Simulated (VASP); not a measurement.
OSZICAR of a VASP run on Pt:

**OSZICAR**
```
       N       E                     dE             d eps       ncg     rms          rms(c)
DAV:   1     0.507258186740E+03    0.50726E+03   -0.39307E+04  5280   0.130E+03
DAV:   2    -0.385761617987E+02   -0.54583E+03   -0.52037E+03  5790   0.313E+02
DAV:   3    -0.578151877626E+02   -0.19239E+02   -0.18204E+02  5820   0.550E+01
DAV:   4    -0.581462105070E+02   -0.33102E+00   -0.32929E+00  5606   0.694E+00
DAV:   5    -0.581529924158E+02   -0.67819E-02   -0.67786E-02  5734   0.917E-01    0.389E+01
DAV:   6    -0.551526152608E+02    0.30004E+01   -0.65389E+00  5340   0.126E+01    0.206E+01
DAV:   7    -0.548105214753E+02    0.34209E+00   -0.18971E+00  5588   0.658E+00    0.488E+00
DAV:   8    -0.547595655936E+02    0.50956E-01   -0.24323E-01  5304   0.243E+00    0.173E+00
DAV:   9    -0.547580102911E+02    0.15553E-02   -0.16353E-03  5732   0.198E-01    0.796E-02
DAV:  10    -0.547580819788E+02   -0.71688E-04   -0.31617E-05  4288   0.296E-02    0.311E-02
DAV:  11    -0.547580877121E+02   -0.57333E-05   -0.10217E-05  2858   0.155E-02
   1 F= -.54758088E+02 E0= -.54756823E+02  d E =-.547581E+02
```

Task: Which electronic solver shows in the log?

Result: It is blocked Davidson (ALGO = Normal, or the opening steps of other solvers). The INCAR had ALGO = Normal.

Task: Can the final energy be trusted as converged?

Result: The calculation finished and met its thresholds. It stopped with EDIFF = 1E-5, NELM = 100, NSW = 40 and EDIFFG = -0.03 after 1 ionic step (PBE GGA, plane waves, VASP's PBE PAW potentials (set 64)).

The cell is a supercell, built from Pt (fcc). VASP warned that the highest band is occupied, so more bands are needed.
